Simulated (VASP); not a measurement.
# TaMoSeS3 (an interface model) in VASP: single point with PBEsol

Aim: the single point of TaMoSeS3 (an interface model) with PBEsol.

Everything below comes from runs of VASP 6.6.1. Logs are shortened: lines on timing, memory, paths and dates and some standing lists are left out, and cuts for length are marked.

## (1) Starting point

The cell holds a interface, 6 atoms: a = 3.236 Å, b = 3.236 Å, c = 24.520 Å, α = 90.00°, β = 90.00°, γ = 120.00°.

The cell was built by a generator and needn't be a form met in nature.

## (2) Single point, PBEsol

INCAR

```
PREC = Accurate
ENCUT = 520
EDIFF = 1E-7
ISMEAR = 0
SIGMA = 0.04
LREAL = F
LASPH = T
NELM = 100
ALGO = Fast
ISIF = 2
LWAVE = F
LCHARG = F
LDIPOL = T
IDIPOL = 3
DIPOL = 0.5 0.5 0.499
GGA = PS
NBANDS = 34
```

KPOINTS

```
regular mesh
0
Gamma
  12 12 1
```

POSCAR

```
TaMoSeS3
1.0
    3.2356011325      0.0000000000      0.0000000000
   -1.6178005663      2.8021127773      0.0000000000
    0.0000000000      0.0000000000     24.5200000000
S Ta Mo Se
3 1 1 1
Direct
    0.6666666667      0.3333333333      0.3157666607
    0.6666666667      0.3333333333      0.4443318284
    0.0000000000      0.0000000000      0.5534776713
    0.3333333333      0.6666666667      0.3803559441
    0.3333333333      0.6666666667      0.6147975939
    0.0000000000      0.0000000000      0.6835215252
```

Potentials or basis: VASP PAW PBE potentials, release 64 (S, Ta_pv, Mo_sv, Se).

On the command line:

```sh
$ cat potpaw_PBE.64/S/POTCAR potpaw_PBE.64/Ta_pv/POTCAR potpaw_PBE.64/Mo_sv/POTCAR potpaw_PBE.64/Se/POTCAR > POTCAR
$ mpirun -np 1 vasp_std > vasp.out
```

OUTCAR:

```text
PREC = Accurate
   ENCUT = 520
   EDIFF = 1E-7
   ISMEAR = 0
   LREAL = F
   LASPH = T
   NELM = 100
   ISIF = 2
   GGA = PS

 ion  position               nearest neighbor table
   1  0.667  0.333  0.316-   4 2.45   4 2.45   4 2.45
   2  0.667  0.333  0.444-   4 2.44   4 2.44   4 2.44
   3  0.000  0.000  0.553-   5 2.40   5 2.40   5 2.40
   4  0.333  0.667  0.380-   2 2.44   2 2.44   2 2.44   1 2.45   1 2.45   1 2.45
   5  0.333  0.667  0.615-   3 2.40   3 2.40   3 2.40   6 2.52   6 2.52   6 2.52
   6  0.000  0.000  0.684-   5 2.52   5 2.52   5 2.52

  LATTYP: Found a hexagonal cell.
 ALAT       =     3.2356011325
 C/A-ratio  =     7.5781899548

  Lattice vectors:

 A1 = (   3.2356011325,   0.0000000000,   0.0000000000)
 A2 = (  -1.6178005663,   2.8021127773,   0.0000000000)
 A3 = (   0.0000000000,   0.0000000000,  24.5200000000)

Analysis of symmetry for initial positions (statically):
=====================================================================
 Subroutine PRICEL returns:
 Original cell was already a primitive cell.

 Routine SETGRP: Setting up the symmetry group for a
 hexagonal supercell.

 Subroutine GETGRP returns: Found  6 space group operations
 (whereof  6 operations were pure point group operations)
 out of a pool of 24 trial point group operations.

The static configuration has the point symmetry C_3v.

Analysis of symmetry for dynamics (positions and initial velocities):
=====================================================================
 Subroutine PRICEL returns:
 Original cell was already a primitive cell.

 Routine SETGRP: Setting up the symmetry group for a
 hexagonal supercell.

 Subroutine GETGRP returns: Found  6 space group operations
 (whereof  6 operations were pure point group operations)
 out of a pool of 24 trial point group operations.

The dynamic configuration has the point symmetry C_3v.

 Subroutine INISYM returns: Found  6 space group operations
 (whereof  6 operations are pure point group operations),
 and found     1 'primitive' translations

----------------------------------------------------------------------------------------

                                     Primitive cell

  volume of cell :     222.3111

  direct lattice vectors                    reciprocal lattice vectors
     3.235601132  0.000000000  0.000000000     0.309061581  0.178436787  0.000000000
    -1.617800566  2.802112777  0.000000000     0.000000000  0.356873573  0.000000000
     0.000000000  0.000000000 24.520000000     0.000000000  0.000000000  0.040783034

  length of vectors
     3.235601132  3.235601133 24.520000000     0.356873573  0.356873573  0.040783034

  position of ions in fractional coordinates (direct lattice)
     0.666666667  0.333333333  0.315766661
     0.666666667  0.333333333  0.444331828
     0.000000000  0.000000000  0.553477671
     0.333333333  0.666666667  0.380355944
     0.333333333  0.666666667  0.614797594
     0.000000000  0.000000000  0.683521525

  ion indices of the primitive-cell ions
   primitive index   ion index
                 1           1
                 2           2
                 3           3
                 4           4
                 5           5
                 6           6

----------------------------------------------------------------------------------------

 KPOINTS: regular mesh

Automatic generation of k-mesh.
 Grid dimensions read from file:
 generate k-points for:   12   12    1

 Generating k-lattice:

  Cartesian coordinates                     Fractional coordinates (reciprocal lattice)
     0.025755132  0.014869732  0.000000000     0.083333333 -0.000000000  0.000000000
     0.000000000  0.029739464  0.000000000     0.000000000  0.083333333  0.000000000
     0.000000000  0.000000000  0.040783034     0.000000000  0.000000000  1.000000000

  Length of vectors
     0.029739464  0.029739464  0.040783034

  Shift w.r.t. Gamma in fractional coordinates (k-lattice)
     0.000000000  0.000000000  0.000000000

 Subroutine IBZKPT returns following result:
 ===========================================

 Found     19 irreducible k-points:

 Following reciprocal coordinates:
            Coordinates               Weight
  0.000000  0.000000  0.000000      1.000000
  0.083333 -0.000000  0.000000      6.000000
  0.166667 -0.000000  0.000000      6.000000
  0.250000 -0.000000  0.000000      6.000000
  0.333333  0.000000  0.000000      6.000000
  0.416667 -0.000000  0.000000      6.000000
[... 11 lines left out ...]
  0.333333  0.250000  0.000000     12.000000
  0.333333  0.333333  0.000000      2.000000
   k-points           NKPTS =     19   k-points in BZ     NKDIM =     19   number of bands    NBANDS=     34
   number of dos      NEDOS =    301   number of ions     NIONS =      6
   total plane-waves  NPLWV = 110592
   dimension x,y,z NGX =    24 NGY =   24 NGZ =  192
   dimension x,y,z NGXF=    48 NGYF=   48 NGZF=  384
   ions per type =               3   1   1   1
   NGX,Y,Z   is equivalent  to a cutoff of  12.33, 12.33, 13.02 a.u.
   NGXF,Y,Z  is equivalent  to a cutoff of  24.66, 24.66, 26.04 a.u.
 SYSTEM =  unknown system
   PREC   = accura    normal or accurate (medium, high low for compatibility)
   ISTART =      0    job   : 0-new  1-cont  2-samecut
   ICHARG =      2    charge: 1-file 2-atom 10-const
   ISPIN  =      1    spin polarized calculation?
   LNONCOLLINEAR =      F non collinear calculations
   LSORBIT =      F    spin-orbit coupling
   LASPH  =      T    aspherical Exc in radial PAW
   ENCUT  =  520.0 eV  38.22 Ry    6.18 a.u.   6.02  6.02 45.59*2*pi/ulx,y,z
   NELM   =    100;   NELMIN=  2; NELMDL= -5     # of ELM steps
   EDIFF  = 0.1E-06   stopping-criterion for ELM
   LREAL  =      F    real-space projection
   EDIFFG = 0.1E-05   stopping-criterion for IOM
   NSW    =      0    number of steps for IOM
   IBRION =     -1    ionic relax: 0-MD 1-quasi-New 2-CG
   NFREE  =      0    steps in history (QN), initial steepest desc. (CG)
   ISIF   =      2    stress and relaxation
   ISYM   =      2    0-nonsym 1-usesym 2-fastsym
   POTIM  = 0.5000    time-step for ionic-motion
   TEBEG  =    0.0;   TEEND  =   0.0 temperature during run
   PSTRESS=    0.0 pullay stress
   NELECT =      49.0000    total number of electrons
   NUPDOWN=      -1.0000    fix difference up-down
   EMIN   =  10.00;   EMAX   =-10.00  energy-range for DOS
   EFERMI =   0.00;   METHOD = LEGACY
   ISMEAR =     0;   SIGMA  =   0.04  broadening in eV -4-tet -1-fermi 0-gaus
   EFERMI_NEDOS =   21; number of points for ismear=-14 and -15
   IALGO  =     68    algorithm
   IMIX   =      4    mixing-type and parameters
     AMIX     =   0.40;   BMIX     =  1.00
     AMIX_MAG =   1.60;   BMIX_MAG =  1.00
  volume/ion in A,a.u.               =      37.05       250.04
  Fermi-wavevector in a.u.,A,eV,Ry     =   0.988902  1.868753 13.305502  0.977927
  Thomas-Fermi vector in A             =   2.120462
   LORBIT       =      0    0 simple, 1 ext, 2 COOP (PROOUT), +10 PAW based schemes
   GGA     = PS    functional components
   LHFCALC =     F    Hartree Fock is set to
   AEXX    =    0.0000 exact exchange contribution
   IVDW    =     0    specifies the selected vdW correction
   LEPSILON=     F    determine dielectric tensor
   LRPA    =     F    only Hartree local field effects (RPA)
 non-spin polarized calculation
 RMM-DIIS sequential band-by-band and
 Gauss-broadening in eV      SIGMA  =   0.04
  energy-cutoff  :      520.00
  volume of cell :      222.31
 maximum number of plane-waves:      6043
   NGX = 13   NGY = 13   NGZ = 91

 dipolmoment           0.000000      0.000000      0.784276 electrons x Angstroem

 number of electron      49.0000008 magnetization

 dipolmoment           0.000000      0.000000     -0.055260 electrons x Angstroem

 Free energy of the ion-electron system (eV)
  ---------------------------------------------------
  ext. energy  EPLUGINS =         0.00000000
  ---------------------------------------------------
  free energy    TOTEN  =       -47.06692456 eV

  energy without entropy =      -47.06524234  energy(sigma->0) =      -47.06608345

 E-fermi :   0.2661     XC(G=0):  -5.8347

 val. band max:        0.2508610528   @ k =   0.2500  -0.0000   0.0000
 cond. band min:       0.3909757663   @ k =   0.3333   0.1667   0.0000
 fundamental gap:      0.1401147135
 Fermi energy:         0.2660969995

 k-point     1 :       0.0000    0.0000    0.0000
  band No.  band energies     occupation
      1     -60.8701      2.00000
      2     -35.0699      2.00000
      3     -34.8627      2.00000
      4     -34.8627      2.00000
      5     -33.9619      2.00000
      6     -33.7839      2.00000
[... 26 lines left out ...]
     33       3.8533      0.00000
     34       5.4806      0.00000

 k-point     2 :       0.0833   -0.0000    0.0000
  band No.  band energies     occupation
      1     -60.8680      2.00000
      2     -35.0654      2.00000
      3     -34.8849      2.00000
      4     -34.8677      2.00000
      5     -33.9564      2.00000
      6     -33.8126      2.00000
[... 26 lines left out ...]
     33       4.0643      0.00000
     34       5.9607      0.00000

 k-point     3 :       0.1667   -0.0000    0.0000
  band No.  band energies     occupation
      1     -60.8624      2.00000
      2     -35.0532      2.00000
      3     -34.9450      2.00000
      4     -34.8815      2.00000
      5     -33.9415      2.00000
      6     -33.8901      2.00000
[... 26 lines left out ...]
     33       4.5953      0.00000
     34       5.3538      0.00000
[... 519 lines left out ...]
 k-point    18 :       0.3333    0.2500    0.0000
  band No.  band energies     occupation
      1     -60.8363      2.00000
      2     -35.1305      2.00000
      3     -35.0304      2.00000
      4     -34.9967      2.00000
      5     -34.1258      2.00000
      6     -33.9998      2.00000
[... 26 lines left out ...]
     33       6.1438      0.00000
     34       6.6983      0.00000

 k-point    19 :       0.3333    0.3333    0.0000
  band No.  band energies     occupation
      1     -60.8353      2.00000
      2     -35.1073      2.00000
      3     -35.0671      2.00000
      4     -34.9944      2.00000
      5     -34.0945      2.00000
      6     -34.0483      2.00000
[... 26 lines left out ...]
     33       6.4845      0.00000
     34       6.5931      0.00000

------------------------ aborting loop because EDIFF is reached ----------------------------------------

 vacuum level on the upper side and lower side of the slab       (xc-potential included)        -0.643         0.427

  FORCE on cell =-STRESS in cart. coord.  units (eV):
  Direction    XX          YY          ZZ          XY          YZ          ZX
  --------------------------------------------------------------------------------------
  -------------------------------------------------------------------------------------
  Total        1.2617080      1.2617080      0.9350813     -0.0000000      0.0000000      0.0000000
  in kB        9.0930249      9.0930249      6.7390538     -0.0000000      0.0000000      0.0000000
  external PRESSURE =       8.3083679 kB  Pullay stress =       0.0000000 kB

 VOLUME and BASIS-vectors are now :
 -----------------------------------------------------------------------------
  energy-cutoff  :      520.00
  volume of cell :      222.31
      direct lattice vectors                 reciprocal lattice vectors
     3.235601132  0.000000000  0.000000000     0.309061581  0.178436787  0.000000000
    -1.617800566  2.802112777  0.000000000     0.000000000  0.356873573  0.000000000
     0.000000000  0.000000000 24.520000000     0.000000000  0.000000000  0.040783034

 POSITION                                       TOTAL-FORCE (eV/Angst)
 -----------------------------------------------------------------------------------
      1.61780      0.93404      7.74260         0.000000      0.000000     -0.072453
      1.61780      0.93404     10.89502         0.000000     -0.000000     -0.002242
      0.00000      0.00000     13.57127        -0.000000     -0.000000     -0.000262
     -0.00000      1.86808      9.32633         0.000000     -0.000000     -0.044086
     -0.00000      1.86808     15.07484        -0.000000      0.000000      0.012382
      0.00000      0.00000     16.75995         0.000000     -0.000000      0.106660
 -----------------------------------------------------------------------------------
    total drift:                                0.000000     -0.000000     -0.000003

  FREE ENERGIE OF THE ION-ELECTRON SYSTEM (eV)
  ---------------------------------------------------
  free  energy   TOTEN  =       -47.0669245635 eV

  energy  without entropy=      -47.0652423359  energy(sigma->0) =      -47.06608345

 vacuum level on the upper side and lower side of the slab         5.137         6.221
```

It took 2.1 min on 1 thread of Intel Xeon 6975P-C (Granite Rapids), shared host; peak memory 0.43 GiB.

What came out:

| Item | Value |
| --- | --- |
| Free energy | -47.0669 eV |
| Largest force | 0.107 eV/Å |
| Band gap on the k mesh | none (metal or under the smearing width) |

Forces on the atoms (eV/Å):
```
S    0.000  0.000 -0.072
S    0.000  0.000 -0.002
S    0.000  0.000  0.000
Ta   0.000  0.000 -0.044
Mo   0.000  0.000  0.012
Se   0.000  0.000  0.107
```

Caveat: the PAW data sets were made with another functional, which shifts forces and pressure a little.
